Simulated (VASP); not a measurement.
# ThGe2 (P6/mmm) in VASP: single point with PBE

Aim: the single point of ThGe2 with PBE.

All numbers are computed with VASP 6.6.1; they aren't measurements. Logs are shortened: lines on timing, memory, paths and dates and some standing lists are left out, and cuts for length are marked.

## (1) The cell of the first run

The structure is hexagonal, space group P6/mmm (No. 191). Conventional cell: a = 4.452 Å, b = 4.452 Å, c = 4.025 Å, α = 90.00°, β = 90.00°, γ = 120.00°. Within 4.5 Å of Th (site symmetry 6/mmm) lie 12 Ge at 3.26 Å and 8 Th at 4.03 to 4.45 Å. Ge (site symmetry -6m2) has 3 Ge at 2.57 Å and 6 Th at 3.26 Å within 3.4 Å.

## (2) Single point, PBE

Input file POSCAR:

```
ThGe2
1.0
    4.4515028858      0.0000000000      0.0000000000
   -2.2257514429      3.8551145841      0.0000000000
    0.0000000000      0.0000000000      4.0253051227
Th Ge
1 2
Direct
    0.0000000000      0.0000000000      0.0000000000
    0.3333333333      0.6666666667      0.5000000000
    0.6666666667      0.3333333333      0.5000000000
```

Input file INCAR.step1:

```
PREC = Accurate
ENCUT = 520
EDIFF = 1E-6
ISMEAR = 0
SIGMA = 0.05
LREAL = F
LASPH = T
NELM = 100
ALGO = Normal
ISIF = 2
LWAVE = F
LCHARG = T
LMAXMIX = 6
GGA = PE
NBANDS = 27
```

Input file KPOINTS.step1:

```
regular mesh
0
Gamma
  10 10 8
```

Input file INCAR.step2:

```
PREC = Accurate
ENCUT = 520
EDIFF = 1E-6
ISMEAR = -5
SIGMA = 0.05
LREAL = F
LASPH = T
NELM = 100
ALGO = Normal
ISIF = 2
LWAVE = F
LCHARG = F
LMAXMIX = 6
GGA = PE
LORBIT = 10
NBANDS = 27
NEDOS = 1001
ICHARG = 11
```

Input file KPOINTS.step2:

```
regular mesh
0
Gamma
  15 15 12
```

Potentials or basis: VASP PAW PBE potentials, release 64 (Th, Ge_d).

Launch:

```console
$ cat potpaw_PBE.64/Th/POTCAR potpaw_PBE.64/Ge_d/POTCAR > POTCAR
$ cp INCAR.step1 INCAR
$ cp KPOINTS.step1 KPOINTS
$ mpirun -np 1 vasp_std > vasp.out
$ cp INCAR.step2 INCAR
$ cp KPOINTS.step2 KPOINTS
$ mpirun -np 1 vasp_std > vasp.out
```

OUTCAR:

```text
PREC = Accurate
   ENCUT = 520
   EDIFF = 1E-6
   ISMEAR = -5
   LREAL = F
   LASPH = T
   NELM = 100
   ISIF = 2
   GGA = PE
   LORBIT = 10
   ICHARG = 11

 ion  position               nearest neighbor table
   1  0.000  0.000  0.000-   2 3.26   3 3.26   2 3.26   3 3.26   2 3.26   2 3.26   3 3.26   3 3.26
                             3 3.26   3 3.26   2 3.26   2 3.26
   2  0.333  0.667  0.500-   3 2.57   3 2.57   3 2.57   1 3.26   1 3.26   1 3.26   1 3.26   1 3.26
                             1 3.26
   3  0.667  0.333  0.500-   2 2.57   2 2.57   2 2.57   1 3.26   1 3.26   1 3.26   1 3.26   1 3.26
                             1 3.26

  LATTYP: Found a hexagonal cell.
 ALAT       =     4.4515028858
 C/A-ratio  =     0.9042575566

  Lattice vectors:

 A1 = (   4.4515028858,   0.0000000000,   0.0000000000)
 A2 = (  -2.2257514429,   3.8551145841,   0.0000000000)
 A3 = (   0.0000000000,   0.0000000000,   4.0253051227)

Analysis of symmetry for initial positions (statically):
=====================================================================
 Subroutine PRICEL returns:
 Original cell was already a primitive cell.

 Routine SETGRP: Setting up the symmetry group for a
 hexagonal supercell.

 Subroutine GETGRP returns: Found 24 space group operations
 (whereof 24 operations were pure point group operations)
 out of a pool of 24 trial point group operations.

The static configuration has the point symmetry D_6h.

Analysis of symmetry for dynamics (positions and initial velocities):
=====================================================================
 Subroutine PRICEL returns:
 Original cell was already a primitive cell.

 Routine SETGRP: Setting up the symmetry group for a
 hexagonal supercell.

 Subroutine GETGRP returns: Found 24 space group operations
 (whereof 24 operations were pure point group operations)
 out of a pool of 24 trial point group operations.

The dynamic configuration has the point symmetry D_6h.

 Subroutine INISYM returns: Found 24 space group operations
 (whereof 24 operations are pure point group operations),
 and found     1 'primitive' translations

----------------------------------------------------------------------------------------

                                     Primitive cell

  volume of cell :      69.0785

  direct lattice vectors                    reciprocal lattice vectors
     4.451502886  0.000000000  0.000000000     0.224643233  0.129697831  0.000000000
[... 99 lines left out ...]
   TEBEG  =    0.0;   TEEND  =   0.0 temperature during run
   PSTRESS=    0.0 pullay stress
   NELECT =      40.0000    total number of electrons
   NUPDOWN=      -1.0000    fix difference up-down
   EMIN   =  10.00;   EMAX   =-10.00  energy-range for DOS
   EFERMI =   0.00;   METHOD = LEGACY
   ISMEAR =    -5;   SIGMA  =   0.05  broadening in eV -4-tet -1-fermi 0-gaus
   EFERMI_NEDOS =   21; number of points for ismear=-14 and -15
   IALGO  =     38    algorithm
   IMIX   =      4    mixing-type and parameters
     AMIX     =   0.40;   BMIX     =  1.00
     AMIX_MAG =   1.60;   BMIX_MAG =  1.00
  volume/ion in A,a.u.               =      23.03       155.39
  Fermi-wavevector in a.u.,A,eV,Ry     =   1.364522  2.578573 25.332967  1.861921
  Thomas-Fermi vector in A             =   2.490831
   LORBIT       =     10    0 simple, 1 ext, 2 COOP (PROOUT), +10 PAW based schemes
   GGA     = PE    functional components
   LHFCALC =     F    Hartree Fock is set to
   AEXX    =    0.0000 exact exchange contribution
   IVDW    =     0    specifies the selected vdW correction
   LEPSILON=     F    determine dielectric tensor
   LRPA    =     F    only Hartree local field effects (RPA)
 non-spin polarized calculation
 Fermi weights with tetrahedron method with Bloechl corrections
  energy-cutoff  :      520.00
  volume of cell :       69.08
 maximum number of plane-waves:      1884
 NGX is ok and might be reduce to    36

 number of electron      39.9999972 magnetization

 Free energy of the ion-electron system (eV)
  ---------------------------------------------------
  ext. energy  EPLUGINS =         0.00000000
  ---------------------------------------------------
  free energy    TOTEN  =       -18.03132318 eV

  energy without entropy =      -18.03132318  energy(sigma->0) =      -18.03132318

 E-fermi :   7.4377     XC(G=0): -11.0997

 val. band max:        7.5532412425   @ k =   0.2667   0.0000   0.1667
 cond. band min:       7.2557350858   @ k =   0.2667   0.2667   0.0000
 fundamental gap:     -0.2975061568
 Fermi energy:         7.4376985737

 k-point     1 :       0.0000    0.0000    0.0000
  band No.  band energies     occupation
      1     -32.5016      2.00000
      2     -17.0355      2.00000
      3     -17.0355      2.00000
      4     -16.9791      2.00000
      5     -16.9651      2.00000
      6     -16.9651      2.00000
[... 709 lines left out ...]
     26       9.6947      0.00000
     27       9.9289      0.00000

 [... further k-points ...]

------------------------ aborting loop because EDIFF is reached ----------------------------------------

  FORCE on cell =-STRESS in cart. coord.  units (eV):
  Direction    XX          YY          ZZ          XY          YZ          ZX
  --------------------------------------------------------------------------------------
  -------------------------------------------------------------------------------------
  Total       -0.0010490     -0.0010490      0.0838504      0.0000000     -0.0000000     -0.0000000
  in kB       -0.0243300     -0.0243300      1.9447907      0.0000000     -0.0000000     -0.0000000
  external PRESSURE =       0.6320436 kB  Pullay stress =       0.0000000 kB

 VOLUME and BASIS-vectors are now :
 -----------------------------------------------------------------------------
  energy-cutoff  :      520.00
  volume of cell :       69.08
      direct lattice vectors                 reciprocal lattice vectors
     4.451502886  0.000000000  0.000000000     0.224643233  0.129697831  0.000000000
    -2.225751443  3.855114584  0.000000000     0.000000000  0.259395662  0.000000000
     0.000000000  0.000000000  4.025305123     0.000000000  0.000000000  0.248428372

 POSITION                                       TOTAL-FORCE (eV/Angst)
 -----------------------------------------------------------------------------------
      0.00000      0.00000      0.00000        -0.000000      0.000000      0.000000
     -0.00000      2.57008      2.01265         0.000000     -0.000000      0.000000
      2.22575      1.28504      2.01265        -0.000000      0.000000      0.000000
 -----------------------------------------------------------------------------------
    total drift:                               -0.000000      0.000000      0.000000

  FREE ENERGIE OF THE ION-ELECTRON SYSTEM (eV)
  ---------------------------------------------------
  free  energy   TOTEN  =       -18.0313231751 eV

  energy  without entropy=      -18.0313231751  energy(sigma->0) =      -18.03132318

 total charge

# of ion       s       p       d       f       tot
--------------------------------------------------
    1        2.099   5.779   1.011   0.361   9.250
    2        1.173   1.186  10.035   0.000  12.395
    3        1.173   1.186  10.035   0.000  12.395
--------------------------------------------------
tot          4.445   8.152  21.082   0.361  34.039
```

OSZICAR.step1:

```text
N       E                     dE             d eps       ncg     rms          rms(c)
DAV:   1     0.376837357425E+03    0.37684E+03   -0.19533E+04  4229   0.347E+03
DAV:   2     0.547314096545E+02   -0.32211E+03   -0.31110E+03  3844   0.669E+02
DAV:   3    -0.152430356526E+02   -0.69974E+02   -0.68352E+02  4735   0.194E+02
DAV:   4    -0.192683887960E+02   -0.40254E+01   -0.39813E+01  5986   0.526E+01
DAV:   5    -0.194005659896E+02   -0.13218E+00   -0.13211E+00  6128   0.828E+00    0.254E+01
DAV:   6    -0.181375709432E+02    0.12630E+01   -0.37056E+00  6116   0.668E+00    0.174E+01
DAV:   7    -0.180678390404E+02    0.69732E-01   -0.18424E+00  6274   0.747E+00    0.979E+00
DAV:   8    -0.180603915798E+02    0.74475E-02   -0.89795E-01  5780   0.402E+00    0.256E+00
DAV:   9    -0.180293039874E+02    0.31088E-01   -0.29765E-01  5934   0.309E+00    0.974E-01
DAV:  10    -0.180269240985E+02    0.23799E-02   -0.15356E-02  5775   0.657E-01    0.921E-01
DAV:  11    -0.180268509285E+02    0.73170E-04   -0.18587E-03  6373   0.192E-01    0.833E-02
DAV:  12    -0.180268392427E+02    0.11686E-04   -0.54627E-05  5283   0.631E-02    0.934E-02
DAV:  13    -0.180268402493E+02   -0.10066E-05   -0.58716E-06  5053   0.177E-02    0.188E-02
DAV:  14    -0.180268404228E+02   -0.17349E-06   -0.32515E-07  3388   0.544E-03
   1 F= -.18026840E+02 E0= -.18025082E+02  d E =-.351592E-02
```

It took 3.4 min on 1 thread of AMD EPYC 9R45 (Zen 5), shared host; peak memory 0.44 GiB.

What came out:

- Valence electrons inside the program's atomic spheres: Th 9.25; Ge 12.39

Caveat: spin-orbit coupling is left out, which moves the levels of the heavy elements.
